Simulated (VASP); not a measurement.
# BeSnP2 (P-4m2) in VASP: G0W0 quasiparticle levels with r2SCAN

Aim: the G0W0 quasiparticle levels of BeSnP2 with r2SCAN.

Everything below comes from runs of VASP 6.6.1. Logs are shortened: lines on timing, memory, paths and dates and some standing lists are left out, and cuts for length are marked.

## 1. The cell of the first run

The structure is tetragonal, space group P-4m2 (No. 115). Conventional cell: a = 3.860 Å, b = 3.860 Å, c = 5.385 Å, α = 90.00°, β = 90.00°, γ = 90.00°. Be (site symmetry -4m2) has 4 P at 2.22 Å within 2.9 Å. P (site symmetry 2mm) has 2 Be at 2.22 Å and 2 Sn at 2.50 Å within 2.9 Å. Within 3.3 Å of Sn (site symmetry -4m2) lie 4 P at 2.50 Å.

## 2. G0W0 quasiparticle levels, r2SCAN

The input, POSCAR:

```
BeSnP2
1.0
    3.8603581549      0.0000000000      0.0000000000
    0.0000000000      3.8603581549      0.0000000000
    0.0000000000      0.0000000000      5.3845528534
Be P Sn
1 2 1
Direct
    0.0000000000      0.0000000000      0.0000000000
    0.0000000000      0.5000000000      0.2043383488
    0.5000000000      0.0000000000      0.7956616512
    0.5000000000      0.5000000000      0.5000000000
```

The input, INCAR.step1:

```
ALGO = Normal
EDIFF = 1E-8
ENCUT = 500
ISMEAR = 0
LASPH = True
LCHARG = False
LMIXTAU = True
LREAL = False
LWAVE = True
METAGGA = R2SCAN
NELM = 60
PREC = Accurate
SIGMA = 0.01
```

The input, INCAR.step2:

```
ALGO = Exact
EDIFF = 1E-8
ENCUT = 500
ISMEAR = 0
ISTART = 1
LASPH = True
LCHARG = False
LMIXTAU = True
LOPTICS = True
LREAL = False
LWAVE = True
METAGGA = R2SCAN
NBANDS = 314
NELM = 1
PREC = Accurate
SIGMA = 0.01
```

The input, INCAR.step3:

```
ALGO = EVGW0
EDIFF = 1E-8
ENCUT = 500
ENCUTGW = 140.0
ISMEAR = 0
ISTART = 1
LASPH = True
LCHARG = False
LMIXTAU = True
LREAL = False
LWAVE = False
METAGGA = R2SCAN
NBANDS = 314
NBANDSGW = 21
NELMGW = 1
NOMEGA = 96
OMEGAMAX = 20
PREC = Accurate
PRECFOCK = Fast
SIGMA = 0.01
```

The input, KPOINTS:

```
k-points
0
Gamma
  4 4 2
```

Potentials or basis: VASP PAW PBE potentials, release 64 (Be_GW, P_GW, Sn_d_GW).

The run is started by

```console
$ cat potpaw_PBE.64/Be_GW/POTCAR potpaw_PBE.64/P_GW/POTCAR potpaw_PBE.64/Sn_d_GW/POTCAR > POTCAR
$ cp INCAR.step1 INCAR
$ mpirun -np 1 vasp_std > vasp.out
$ cp INCAR.step2 INCAR
$ mpirun -np 1 vasp_std > vasp.out
$ cp INCAR.step3 INCAR
$ mpirun -np 1 vasp_std > vasp.out
```

OUTCAR:

```text
EDIFF = 1E-8
   ENCUT = 500
   ENCUTGW = 140.0
   ISMEAR = 0
   ISTART = 1
   LASPH = True
   LREAL = False
   METAGGA = R2SCAN
   NELMGW = 1
   PREC = Accurate
   PRECFOCK = Fast

 ion  position               nearest neighbor table
   1  0.000  0.000  0.000-   2 2.22   3 2.22   2 2.22   3 2.22
   2  0.000  0.500  0.204-   1 2.22   1 2.22   4 2.50   4 2.50
   3  0.500  0.000  0.796-   1 2.22   1 2.22   4 2.50   4 2.50
   4  0.500  0.500  0.500-   2 2.50   3 2.50   3 2.50   2 2.50

  LATTYP: Found a simple tetragonal cell.
 ALAT       =     3.8603581549
 C/A-ratio  =     1.3948324579

  Lattice vectors:

 A1 = (   3.8603581549,   0.0000000000,   0.0000000000)
 A2 = (   0.0000000000,   3.8603581549,   0.0000000000)
 A3 = (   0.0000000000,   0.0000000000,   5.3845528534)

Analysis of symmetry for initial positions (statically):
=====================================================================
 Subroutine PRICEL returns:
 Original cell was already a primitive cell.

 Routine SETGRP: Setting up the symmetry group for a
 simple tetragonal supercell.

 Subroutine GETGRP returns: Found  8 space group operations
 (whereof  8 operations were pure point group operations)
 out of a pool of 16 trial point group operations.

The static configuration has the point symmetry D_2d.

Analysis of symmetry for dynamics (positions and initial velocities):
=====================================================================
 Subroutine PRICEL returns:
 Original cell was already a primitive cell.

 Routine SETGRP: Setting up the symmetry group for a
 simple tetragonal supercell.

 Subroutine GETGRP returns: Found  8 space group operations
 (whereof  8 operations were pure point group operations)
 out of a pool of 16 trial point group operations.

The dynamic configuration has the point symmetry D_2d.

 Subroutine INISYM returns: Found  8 space group operations
 (whereof  8 operations are pure point group operations),
 and found     1 'primitive' translations

----------------------------------------------------------------------------------------

                                     Primitive cell

  volume of cell :      80.2426

  direct lattice vectors                    reciprocal lattice vectors
     3.860358155  0.000000000  0.000000000     0.259043322  0.000000000  0.000000000
     0.000000000  3.860358155  0.000000000     0.000000000  0.259043322  0.000000000
     0.000000000  0.000000000  5.384552853     0.000000000  0.000000000  0.185716442

  length of vectors
     3.860358155  3.860358155  5.384552853     0.259043322  0.259043322  0.185716442

  position of ions in fractional coordinates (direct lattice)
     0.000000000  0.000000000  0.000000000
     0.000000000  0.500000000  0.204338349
     0.500000000  0.000000000  0.795661651
     0.500000000  0.500000000  0.500000000

  ion indices of the primitive-cell ions
   primitive index   ion index
                 1           1
                 2           2
                 3           3
                 4           4

----------------------------------------------------------------------------------------

 KPOINTS: k-points

Automatic generation of k-mesh.
 Grid dimensions read from file:
 generate k-points for:    4    4    2

 Generating k-lattice:

  Cartesian coordinates                     Fractional coordinates (reciprocal lattice)
     0.064760830  0.000000000  0.000000000     0.250000000  0.000000000  0.000000000
     0.000000000  0.064760830  0.000000000     0.000000000  0.250000000  0.000000000
     0.000000000  0.000000000  0.092858221     0.000000000  0.000000000  0.500000000

  Length of vectors
     0.064760830  0.064760830  0.092858221

  Shift w.r.t. Gamma in fractional coordinates (k-lattice)
     0.000000000  0.000000000  0.000000000

 Subroutine IBZKPT returns following result:
 ===========================================

 Found     12 irreducible k-points:

 Following reciprocal coordinates:
            Coordinates               Weight
  0.000000  0.000000  0.000000      1.000000
  0.250000  0.000000  0.000000      4.000000
  0.500000  0.000000  0.000000      2.000000
  0.250000  0.250000  0.000000      4.000000
  0.500000  0.250000  0.000000      4.000000
  0.500000  0.500000  0.000000      1.000000
  0.000000  0.000000  0.500000      1.000000
  0.250000  0.000000  0.500000      4.000000
  0.500000  0.000000  0.500000      2.000000
  0.250000  0.250000  0.500000      4.000000
  0.500000  0.250000  0.500000      4.000000
  0.500000  0.500000  0.500000      1.000000
   k-points           NKPTS =     12   k-points in BZ     NKDIM =     32   number of bands    NBANDS=    314
   number of dos      NEDOS =    301   number of ions     NIONS =      4
   total plane-waves  NPLWV =  31360
   dimension x,y,z NGX =    28 NGY =   28 NGZ =   40
   dimension x,y,z NGXF=    56 NGYF=   56 NGZF=   80
   ions per type =               1   2   1
   NGX,Y,Z   is equivalent  to a cutoff of  12.06, 12.06, 12.35 a.u.
   NGXF,Y,Z  is equivalent  to a cutoff of  24.12, 24.12, 24.70 a.u.
 SYSTEM =  unknown system
   PREC   = accura    normal or accurate (medium, high low for compatibility)
   ISTART =      1    job   : 0-new  1-cont  2-samecut
   ICHARG =      0    charge: 1-file 2-atom 10-const
   ISPIN  =      1    spin polarized calculation?
   LNONCOLLINEAR =      F non collinear calculations
   LSORBIT =      F    spin-orbit coupling
   LASPH  =      T    aspherical Exc in radial PAW
   ENCUT  =  500.0 eV  36.75 Ry    6.06 a.u.   7.04  7.04  9.82*2*pi/ulx,y,z
   NELM   =     60;   NELMIN=  2; NELMDL=  0     # of ELM steps
   EDIFF  = 0.1E-07   stopping-criterion for ELM
   LREAL  =      F    real-space projection
   EDIFFG = 0.1E-06   stopping-criterion for IOM
   NSW    =      0    number of steps for IOM
   IBRION =     -1    ionic relax: 0-MD 1-quasi-New 2-CG
   NFREE  =      0    steps in history (QN), initial steepest desc. (CG)
   ISIF   =      0    stress and relaxation
   ISYM   =      3    0-nonsym 1-usesym 2-fastsym
   POTIM  = 0.5000    time-step for ionic-motion
   TEBEG  =    0.0;   TEEND  =   0.0 temperature during run
   PSTRESS=    0.0 pullay stress
   NELECT =      26.0000    total number of electrons
   NUPDOWN=      -1.0000    fix difference up-down
   EMIN   =  10.00;   EMAX   =-10.00  energy-range for DOS
   EFERMI =   0.00;   METHOD = LEGACY
   ISMEAR =     0;   SIGMA  =   0.01  broadening in eV -4-tet -1-fermi 0-gaus
   EFERMI_NEDOS =   21; number of points for ismear=-14 and -15
   IALGO  =     38    algorithm
   IMIX   =      4    mixing-type and parameters
     AMIX     =   0.40;   BMIX     =  1.00
     AMIX_MAG =   1.60;   BMIX_MAG =  1.00
  volume/ion in A,a.u.               =      20.06       135.38
  Fermi-wavevector in a.u.,A,eV,Ry     =   1.124426  2.124858 17.202316  1.264335
  Thomas-Fermi vector in A             =   2.261098
   LORBIT       =      0    0 simple, 1 ext, 2 COOP (PROOUT), +10 PAW based schemes
   METAGGA = R2SCAN    functional components
   LHFCALC =     T    Hartree Fock is set to
   PRECFOCK=fast      Normal, Fast or Accurate (Low or Medium for compatibility)
   ENCUT4O =  -1.0   cutoff for four orbital integrals eV
   NKREDX  =     1    reduce k-point grid by
   NKREDY  =     1    reduce k-point grid by
   NKREDZ  =     1    reduce k-point grid by
   AEXX    =    1.0000 exact exchange contribution
   HFSCREEN=    0.0000 screening length (either q_TF or 0.3 A-1)
   HFSCREENC=   0.0000 screening length for correlation (either q_TF or 0.3 A-1)
   ENCUTFOCK=  -1.0 apply spherical cutoff to Coloumb kernel
   IVDW    =     0    specifies the selected vdW correction
   LEPSILON=     F    determine dielectric tensor
   LRPA    =     F    only Hartree local field effects (RPA)
   LRPAFORCE           =     F    calculate RPA forces
   ENCUTGW             = 140.0    cutoff for response function in eV
   ENCUTGWSOFT         = 112.0    soft cutoff for Coulomb kernel in GW response function in eV
   ENCUTLF             =  -1.0    cutoff for local field effects
   NELMGW              =     1    number of iterations in solving QP/BSE equation
   NELMHF              =     1    number of iterations in the inner HF iteration
   NKREDLFX            =     1    NKREDLFY  =   1   NKREDLFZ  =   1
 non-spin polarized calculation
 Gauss-broadening in eV      SIGMA  =   0.01
  energy-cutoff  :      500.00
  volume of cell :       80.24
 maximum number of plane-waves:      2056
  NGX = 16; NGY = 16; NGZ = 24
   NGX = 15   NGY = 15   NGZ = 19
 maximum number of plane-waves:       319

 QP shifts <psi_nk| G(iteration)W_0 |psi_nk>: iteration 1
 for sc-GW calculations column KS-energies equals QP-energies in previous step
 and V_xc(KS)=  KS-energies - (<T + V_ion + V_H > + <T+V_H+V_ion>^1  + <V_x>^1)

 k-point   1 :       0.0000    0.0000    0.0000
  band No.  KS-energies  QP-energies   sigma(KS)   V_xc(KS)     V^pw_x(r,r')   Z            occupation Imag(sigma)

      1     -17.8699     -19.7854     -20.9567     -18.2882     -27.0642       0.7178       2.0000       0.2437
      2     -17.8079     -19.7622     -21.0540     -18.3505     -27.1409       0.7229       2.0000       0.2367
      3     -17.8079     -19.7622     -21.0540     -18.3505     -27.1409       0.7229       2.0000       0.2367
      4     -17.7607     -19.6851     -21.0123     -18.3164     -27.0651       0.7138       2.0000       0.1657
      5     -17.7427     -19.6968     -21.0601     -18.3496     -27.0939       0.7209       2.0000       0.1640
      6      -8.7204      -8.7559     -12.1036     -12.0499     -18.5685       0.6606       2.0000       1.0669
[... 13 lines left out ...]
     20      14.1964      14.1913     -10.1230     -10.1162      -4.5731       0.7481       0.0000      -0.2735
     21      14.3185      14.3813     -10.0060     -10.0894      -4.6155       0.7526       0.0000      -0.2497

 k-point   2 :       0.2500    0.0000    0.0000
  band No.  KS-energies  QP-energies   sigma(KS)   V_xc(KS)     V^pw_x(r,r')   Z            occupation Imag(sigma)

      1     -17.8514     -19.7745     -20.9772     -18.3051     -27.0818       0.7197       2.0000       0.2435
      2     -17.8210     -19.7739     -21.0275     -18.3345     -27.1236       0.7252       2.0000       0.2448
      3     -17.8070     -19.7681     -21.0563     -18.3515     -27.1419       0.7251       2.0000       0.2393
      4     -17.7528     -19.6834     -21.0229     -18.3255     -27.0746       0.7157       2.0000       0.1686
      5     -17.7493     -19.6988     -21.0488     -18.3422     -27.0876       0.7203       2.0000       0.1662
      6      -8.2195      -8.2650     -12.1916     -12.1236     -18.4689       0.6685       2.0000       1.0063
[... 13 lines left out ...]
     20      12.4685      12.4110      -9.5827      -9.5064      -4.2967       0.7535       0.0000      -0.2067
     21      13.1238      13.1035     -10.0738     -10.0467      -4.5704       0.7482       0.0000      -0.2421

 k-point   3 :       0.5000    0.0000    0.0000
  band No.  KS-energies  QP-energies   sigma(KS)   V_xc(KS)     V^pw_x(r,r')   Z            occupation Imag(sigma)

      1     -17.8411     -19.7561     -20.9807     -18.3152     -27.1108       0.7185       2.0000       0.2564
      2     -17.8287     -19.7677     -21.0089     -18.3208     -27.0884       0.7213       2.0000       0.2291
      3     -17.8061     -19.7729     -21.0581     -18.3526     -27.1425       0.7269       2.0000       0.2415
      4     -17.7558     -19.7003     -21.0392     -18.3347     -27.0804       0.7190       2.0000       0.1679
      5     -17.7421     -19.6809     -21.0381     -18.3393     -27.0886       0.7184       2.0000       0.1729
      6      -7.2425      -7.2958     -12.4795     -12.4005     -18.3338       0.6750       2.0000       0.8387
[... 13 lines left out ...]
     20      11.9815      11.7901      -9.8356      -9.5844      -4.7669       0.7622       0.0000      -0.1809
     21      12.5755      12.4593      -9.6932      -9.5373      -4.2408       0.7446       0.0000      -0.2012
[... 179 lines left out ...]
      1     -17.8409     -19.7598     -20.9837     -18.3149     -27.1103       0.7190       2.0000       0.2550
      2     -17.8273     -19.7664     -21.0145     -18.3303     -27.1212       0.7224       2.0000       0.2510
      3     -17.7960     -19.7534     -21.0557     -18.3545     -27.1199       0.7246       2.0000       0.2222
      4     -17.7635     -19.6972     -21.0234     -18.3249     -27.0712       0.7166       2.0000       0.1690
      5     -17.7382     -19.6868     -21.0407     -18.3424     -27.0910       0.7221       2.0000       0.1750
      6      -6.5209      -6.5807     -12.7076     -12.6207     -18.3492       0.6882       2.0000       0.7779
[... 13 lines left out ...]
     20      12.8191      12.6984     -10.2114     -10.0491      -4.4787       0.7434       0.0000      -0.2851
     21      13.0337      12.8684     -10.0925      -9.8732      -4.7840       0.7541       0.0000      -0.2322

 k-point  12 :       0.5000    0.5000    0.5000
  band No.  KS-energies  QP-energies   sigma(KS)   V_xc(KS)     V^pw_x(r,r')   Z            occupation Imag(sigma)

      1     -17.8395     -19.7644     -20.9883     -18.3171     -27.1114       0.7206       2.0000       0.2570
      2     -17.8395     -19.7644     -20.9883     -18.3171     -27.1114       0.7206       2.0000       0.2570
      3     -17.7735     -19.7419     -21.0882     -18.3783     -27.1375       0.7264       2.0000       0.2212
      4     -17.7712     -19.6962     -21.0096     -18.3151     -27.0614       0.7144       2.0000       0.1701
      5     -17.7341     -19.6895     -21.0446     -18.3442     -27.0929       0.7241       2.0000       0.1779
      6      -5.7409      -5.7809     -12.8798     -12.8215     -18.4273       0.6866       2.0000       0.7223
[... 13 lines left out ...]
     20      10.8951      10.7495      -8.9496      -8.7589      -4.2654       0.7633       0.0000      -0.1032
     21      11.7512      11.7807     -10.0495     -10.0893      -4.7696       0.7402       0.0000      -0.1626
```

Run time: 18 min. Hardware: 1 thread of AMD EPYC 9R45 (Zen 5), shared host; peak memory 1.4 GiB.

Results:

* Quasiparticle gap: 1.30 eV
* Least direct quasiparticle gap: 2.13 eV
* Band gap of the starting levels on the mesh: 0.76 eV
* Least direct gap of the starting levels on the mesh: 1.61 eV

Caveat: the k points lie up to 0.58 Å⁻¹ apart; bands, screening cutoff and mesh are small and nothing is extrapolated, so the quasiparticle values aren't converged; spin-orbit coupling is left out, which moves the levels of the heavy elements.
